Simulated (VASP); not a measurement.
# YbAg3 in VASP: notebook

Runs on YbAg3. Level: PBEsol. Tasks: single point.

Everything below comes from runs of VASP 6.6.1. Logs are shortened: lines on timing, memory, paths and dates and some standing lists are left out, and cuts for length are marked.

## Step 1: The cell of the first run

Symmetry: Pm-3m, No. 221, cubic system. The conventional cell has a = 4.344 Å, b = 4.344 Å, c = 4.344 Å, α = 90.00°, β = 90.00°, γ = 90.00°. Yb (site symmetry m-3m) has 12 Ag at 3.07 Å within 4.0 Å. Within 4.0 Å of Ag (site symmetry 4/mmm) lie 4 Yb at 3.07 Å and 8 Ag at 3.07 Å.

## Step 2: Single point, PBEsol (volume scaled by 1.040)

Contents of INCAR:

```
SYSTEM = YbAg3
  PREC = Accurate
  ENCUT = 520
  EDIFF = 1E-6
  ISMEAR = 0
  SIGMA = 0.05
  LREAL = .False.
  LASPH = .True.
  NELM = 60
  ALGO = Fast
  ISIF = 2
  LWAVE = .False.
  LCHARG = .True.
  GGA = PS
  LELF = .True.
  LVHAR = .True.
  NBANDS = 36
```

Contents of KPOINTS:

```
Automatic mesh
0
Gamma
  8 8 8
  0 0 0
```

Contents of POSCAR:

```
YbAg3
1.0
    4.3436054769      0.0000000000      0.0000000000
    0.0000000000      4.3436054769      0.0000000000
    0.0000000000      0.0000000000      4.3436054769
Yb Ag
1 3
Direct
    0.0000000000      0.0000000000      0.0000000000
    0.0000000000      0.5000000000      0.5000000000
    0.5000000000      0.5000000000      0.0000000000
    0.5000000000      0.0000000000      0.5000000000
```

Potentials or basis: VASP PAW PBE potentials, release 64 (Yb, Ag).

Command:

```bash
$ cat potpaw_PBE.64/Yb/POTCAR potpaw_PBE.64/Ag/POTCAR > POTCAR
$ mpirun -np 1 vasp_std > vasp.out
```

OUTCAR:

```text
SYSTEM = YbAg3
   PREC = Accurate
   ENCUT = 520
   EDIFF = 1E-6
   ISMEAR = 0
   LREAL = .False.
   LASPH = .True.
   NELM = 60
   ISIF = 2
   GGA = PS

 ion  position               nearest neighbor table
   1  0.000  0.000  0.000-   2 3.07   3 3.07   4 3.07   2 3.07   4 3.07   2 3.07   3 3.07   2 3.07
                             3 3.07   4 3.07   4 3.07   3 3.07
   2  0.000  0.500  0.500-   1 3.07   3 3.07   4 3.07   1 3.07   3 3.07   1 3.07   4 3.07   1 3.07
                             3 3.07   4 3.07   3 3.07   4 3.07
   3  0.500  0.500  0.000-   1 3.07   2 3.07   4 3.07   2 3.07   4 3.07   1 3.07   4 3.07   4 3.07
                             1 3.07   2 3.07   2 3.07   1 3.07
   4  0.500  0.000  0.500-   1 3.07   2 3.07   3 3.07   1 3.07   3 3.07   2 3.07   3 3.07   3 3.07
                             1 3.07   2 3.07   1 3.07   2 3.07

  LATTYP: Found a simple cubic cell.
 ALAT       =     4.3436054769

  Lattice vectors:

 A1 = (   4.3436054769,   0.0000000000,   0.0000000000)
 A2 = (   0.0000000000,   4.3436054769,   0.0000000000)
 A3 = (   0.0000000000,   0.0000000000,   4.3436054769)

Analysis of symmetry for initial positions (statically):
=====================================================================
 Subroutine PRICEL returns:
 Original cell was already a primitive cell.

 Routine SETGRP: Setting up the symmetry group for a
 simple cubic supercell.

 Subroutine GETGRP returns: Found 48 space group operations
 (whereof 48 operations were pure point group operations)
 out of a pool of 48 trial point group operations.

The static configuration has the point symmetry O_h .

Analysis of symmetry for dynamics (positions and initial velocities):
=====================================================================
 Subroutine PRICEL returns:
 Original cell was already a primitive cell.

 Routine SETGRP: Setting up the symmetry group for a
 simple cubic supercell.

 Subroutine GETGRP returns: Found 48 space group operations
 (whereof 48 operations were pure point group operations)
 out of a pool of 48 trial point group operations.

The dynamic configuration has the point symmetry O_h .

 Subroutine INISYM returns: Found 48 space group operations
 (whereof 48 operations are pure point group operations),
 and found     1 'primitive' translations

----------------------------------------------------------------------------------------

                                     Primitive cell

  volume of cell :      81.9504

  direct lattice vectors                    reciprocal lattice vectors
     4.343605477  0.000000000  0.000000000     0.230223487  0.000000000  0.000000000
     0.000000000  4.343605477  0.000000000     0.000000000  0.230223487  0.000000000
     0.000000000  0.000000000  4.343605477     0.000000000  0.000000000  0.230223487

  length of vectors
     4.343605477  4.343605477  4.343605477     0.230223487  0.230223487  0.230223487

  position of ions in fractional coordinates (direct lattice)
     0.000000000  0.000000000  0.000000000
     0.000000000  0.500000000  0.500000000
     0.500000000  0.500000000  0.000000000
     0.500000000  0.000000000  0.500000000

  ion indices of the primitive-cell ions
   primitive index   ion index
                 1           1
                 2           2
                 3           3
                 4           4

----------------------------------------------------------------------------------------

 KPOINTS: Automatic mesh

Automatic generation of k-mesh.
 Grid dimensions read from file:
 generate k-points for:    8    8    8

 Generating k-lattice:

  Cartesian coordinates                     Fractional coordinates (reciprocal lattice)
     0.028777936  0.000000000  0.000000000     0.125000000  0.000000000  0.000000000
     0.000000000  0.028777936  0.000000000     0.000000000  0.125000000  0.000000000
     0.000000000  0.000000000  0.028777936     0.000000000  0.000000000  0.125000000

  Length of vectors
     0.028777936  0.028777936  0.028777936

  Shift w.r.t. Gamma in fractional coordinates (k-lattice)
     0.000000000  0.000000000  0.000000000

 Subroutine IBZKPT returns following result:
 ===========================================

 Found     35 irreducible k-points:

 Following reciprocal coordinates:
            Coordinates               Weight
  0.000000  0.000000  0.000000      1.000000
  0.125000  0.000000  0.000000      6.000000
  0.250000  0.000000  0.000000      6.000000
  0.375000  0.000000  0.000000      6.000000
  0.500000  0.000000  0.000000      3.000000
  0.125000  0.125000  0.000000     12.000000
[... 16 lines left out ...]
  0.375000  0.375000  0.125000     24.000000
  0.500000  0.375000  0.125000     24.000000
 [... further k-points ...]
   k-points           NKPTS =     35   k-points in BZ     NKDIM =     35   number of bands    NBANDS=     36
   number of dos      NEDOS =    301   number of ions     NIONS =      4
   total plane-waves  NPLWV =  32768
   dimension x,y,z NGX =    32 NGY =   32 NGZ =   32
   dimension x,y,z NGXF=    64 NGYF=   64 NGZF=   64
   ions per type =               1   3
   NGX,Y,Z   is equivalent  to a cutoff of  12.25, 12.25, 12.25 a.u.
   NGXF,Y,Z  is equivalent  to a cutoff of  24.50, 24.50, 24.50 a.u.
 SYSTEM =  YbAg3
   PREC   = accura    normal or accurate (medium, high low for compatibility)
   ISTART =      0    job   : 0-new  1-cont  2-samecut
   ICHARG =      2    charge: 1-file 2-atom 10-const
   ISPIN  =      1    spin polarized calculation?
   LNONCOLLINEAR =      F non collinear calculations
   LSORBIT =      F    spin-orbit coupling
   LASPH  =      T    aspherical Exc in radial PAW
   ENCUT  =  520.0 eV  38.22 Ry    6.18 a.u.   8.08  8.08  8.08*2*pi/ulx,y,z
   NELM   =     60;   NELMIN=  2; NELMDL= -5     # of ELM steps
   EDIFF  = 0.1E-05   stopping-criterion for ELM
   LREAL  =      F    real-space projection
   EDIFFG = 0.1E-04   stopping-criterion for IOM
   NSW    =      0    number of steps for IOM
   IBRION =     -1    ionic relax: 0-MD 1-quasi-New 2-CG
   NFREE  =      0    steps in history (QN), initial steepest desc. (CG)
   ISIF   =      2    stress and relaxation
   ISYM   =      2    0-nonsym 1-usesym 2-fastsym
   POTIM  = 0.5000    time-step for ionic-motion
   TEBEG  =    0.0;   TEEND  =   0.0 temperature during run
   PSTRESS=    0.0 pullay stress
   NELECT =      57.0000    total number of electrons
   NUPDOWN=      -1.0000    fix difference up-down
   EMIN   =  10.00;   EMAX   =-10.00  energy-range for DOS
   EFERMI =   0.00;   METHOD = LEGACY
   ISMEAR =     0;   SIGMA  =   0.05  broadening in eV -4-tet -1-fermi 0-gaus
   EFERMI_NEDOS =   21; number of points for ismear=-14 and -15
   IALGO  =     68    algorithm
   IMIX   =      4    mixing-type and parameters
     AMIX     =   0.40;   BMIX     =  1.00
     AMIX_MAG =   1.60;   BMIX_MAG =  1.00
  volume/ion in A,a.u.               =      20.49       138.26
  Fermi-wavevector in a.u.,A,eV,Ry     =   1.450494  2.741037 28.625763  2.103934
  Thomas-Fermi vector in A             =   2.568100
   LORBIT       =      0    0 simple, 1 ext, 2 COOP (PROOUT), +10 PAW based schemes
   GGA     = PS    functional components
   LHFCALC =     F    Hartree Fock is set to
   AEXX    =    0.0000 exact exchange contribution
   IVDW    =     0    specifies the selected vdW correction
   LEPSILON=     F    determine dielectric tensor
   LRPA    =     F    only Hartree local field effects (RPA)
 non-spin polarized calculation
 RMM-DIIS sequential band-by-band and
 Gauss-broadening in eV      SIGMA  =   0.05
  energy-cutoff  :      520.00
  volume of cell :       81.95
 maximum number of plane-waves:      2272
   NGX = 17   NGY = 17   NGZ = 17

 number of electron      56.9999982 magnetization

 Free energy of the ion-electron system (eV)
  ---------------------------------------------------
  ext. energy  EPLUGINS =         0.00000000
  ---------------------------------------------------
  free energy    TOTEN  =       -14.26605469 eV

  energy without entropy =      -14.26012410  energy(sigma->0) =      -14.26308940

 E-fermi :   5.8987     XC(G=0): -11.6404

 val. band max:        5.8730606359   @ k =   0.5000   0.3750   0.0000
 cond. band min:       5.9076580587   @ k =   0.5000   0.3750   0.1250
 fundamental gap:      0.0345974228
 Fermi energy:         5.8986532942

 k-point     1 :       0.0000    0.0000    0.0000
  band No.  band energies     occupation
      1     -45.5416      2.00000
      2     -17.8908      2.00000
      3     -17.8908      2.00000
      4     -17.8908      2.00000
      5      -1.1843      2.00000
      6      -0.0128      2.00000
[... 28 lines left out ...]
     35      11.1308      0.00000
     36      13.7400      0.00000

 k-point     2 :       0.1250    0.0000    0.0000
  band No.  band energies     occupation
      1     -45.5415      2.00000
      2     -17.8984      2.00000
      3     -17.8912      2.00000
      4     -17.8912      2.00000
      5      -1.0247      2.00000
      6       0.0470      2.00000
[... 28 lines left out ...]
     35      11.1032      0.00000
     36      13.1020      0.00000

 k-point     3 :       0.2500    0.0000    0.0000
  band No.  band energies     occupation
      1     -45.5413      2.00000
      2     -17.9165      2.00000
      3     -17.8920      2.00000
      4     -17.8920      2.00000
      5      -0.5695      2.00000
      6       0.2079      2.00000
[... 28 lines left out ...]
     35      11.0656      0.00000
     36      11.8160      0.00000
[... 742 lines left out ...]
 k-point    23 :       0.3750    0.3750    0.1250
  band No.  band energies     occupation
      1     -45.5405      2.00000
      2     -17.9283      2.00000
      3     -17.9254      2.00000
      4     -17.8988      2.00000
      5       0.3949      2.00000
      6       0.4573      2.00000
[... 28 lines left out ...]
     35      10.8988      0.00000
     36      13.4200      0.00000

 k-point    24 :       0.5000    0.3750    0.1250
  band No.  band energies     occupation
      1     -45.5404      2.00000
      2     -17.9326      2.00000
      3     -17.9257      2.00000
      4     -17.8989      2.00000
      5       0.4641      2.00000
      6       0.4844      2.00000
[... 28 lines left out ...]
     35      10.8639      0.00000
     36      13.2678      0.00000

 [... further k-points ...]
[... 5 lines left out ...]
  --------------------------------------------------------------------------------------
  -------------------------------------------------------------------------------------
  Total       -1.4264478     -1.4264478     -1.4264478     -0.0000000     -0.0000000      0.0000000
  in kB      -27.8878704    -27.8878704    -27.8878704     -0.0000000     -0.0000000      0.0000000
  external PRESSURE =     -27.8878704 kB  Pullay stress =       0.0000000 kB

 VOLUME and BASIS-vectors are now :
 -----------------------------------------------------------------------------
  energy-cutoff  :      520.00
  volume of cell :       81.95
      direct lattice vectors                 reciprocal lattice vectors
     4.343605477  0.000000000  0.000000000     0.230223487  0.000000000  0.000000000
     0.000000000  4.343605477  0.000000000     0.000000000  0.230223487  0.000000000
     0.000000000  0.000000000  4.343605477     0.000000000  0.000000000  0.230223487

 POSITION                                       TOTAL-FORCE (eV/Angst)
 -----------------------------------------------------------------------------------
      0.00000      0.00000      0.00000         0.000000      0.000000      0.000000
      0.00000      2.17180      2.17180         0.000000      0.000000      0.000000
      2.17180      2.17180      0.00000         0.000000      0.000000      0.000000
      2.17180      0.00000      2.17180         0.000000      0.000000      0.000000
 -----------------------------------------------------------------------------------
    total drift:                                0.000000     -0.000000     -0.000000

  FREE ENERGIE OF THE ION-ELECTRON SYSTEM (eV)
  ---------------------------------------------------
  free  energy   TOTEN  =       -14.2660546871 eV

  energy  without entropy=      -14.2601241033  energy(sigma->0) =      -14.26308940
```

It took 3.7 min on 1 thread of Intel Xeon Platinum 8259CL at 2.50GHz (Skylake/Cascade Lake), shared host; peak memory 0.26 GiB.

Results:

```
Free energy : -14.2661 eV
Pressure    : -2.8 GPa
```

Caveat: the cell differs from its parent crystal (volume scaled by 1.040); the PAW data sets were made with another functional, which shifts forces and pressure a little; spin-orbit coupling is left out, which moves the levels of the heavy elements; without U or exact exchange the f levels are misplaced, which can shift volumes. Spin polarisation is off, so any magnetic state and its effect on volume and gap are missing.

## Step 3: Single point, PBEsol

This run uses another cell than the first one, of 20.58 Å³/atom, 1.005 times its volume.

Contents of INCAR:

```
PREC = Accurate ; ENCUT = 520
EDIFF = 1E-6 ; ISMEAR = 0
SIGMA = 0.05 ; LREAL = False
LASPH = True ; NELM = 80
ALGO = Fast ; ISIF = 2
LWAVE = False ; LCHARG = True
GGA = PS ; LELF = True
LVHAR = True ; NBANDS = 36
```

Contents of KPOINTS:

```
Automatic mesh
0
Gamma
  8 8 8
```

Contents of POSCAR:

```
YbAg3
1.0
    4.3501255083      0.0000000000      0.0000000000
    0.0000000000      4.3501255083      0.0000000000
    0.0000000000      0.0000000000      4.3501255083
Yb Ag
1 3
Direct
    0.0000000000      0.0000000000      0.0000000000
    0.0000000000      0.5000000000      0.5000000000
    0.5000000000      0.5000000000      0.0000000000
    0.5000000000      0.0000000000      0.5000000000
```

Potentials or basis: VASP PAW PBE potentials, release 64 (Yb, Ag).

Command:

```bash
$ cat potpaw_PBE.64/Yb/POTCAR potpaw_PBE.64/Ag/POTCAR > POTCAR
$ mpirun -np 1 vasp_std > vasp.out
```

Wall time 3.7 min (1 thread of Intel Xeon Platinum 8259CL at 2.50GHz (Skylake/Cascade Lake), shared host); peak memory 0.26 GiB.

Results (log left out):

| Quantity | Value |
| --- | --- |
| Free energy | -14.2596 eV |
| Pressure | -3.1 GPa |

Levels at points of the mesh, in eV from the Fermi level:
| k point | band 26 | band 27 | band 28 | band 29 | band 30 | band 31 |
| --- | --- | --- | --- | --- | --- | --- |
| (0.00, 0.00, 0.00) | -0.21 | -0.17 | 1.71 | 1.72 | 1.79 | 1.89 |
| (0.50, 0.00, 0.00) | -0.15 | -0.14 | -0.14 | 1.52 | 1.53 | 1.73 |
| (0.50, 0.50, 0.00) | -0.15 | -0.15 | -0.14 | -0.14 | -0.12 | 2.46 |
| (0.50, 0.50, 0.50) | -0.18 | 0.11 | 0.14 | 0.14 | 0.14 | 0.25 |

Caveat: the PAW data sets were made with another functional, which shifts forces and pressure a little; spin-orbit coupling is left out, which moves the levels of the heavy elements; without U or exact exchange the f levels are misplaced, which can shift volumes.

(Continued in part 2 of 2.)
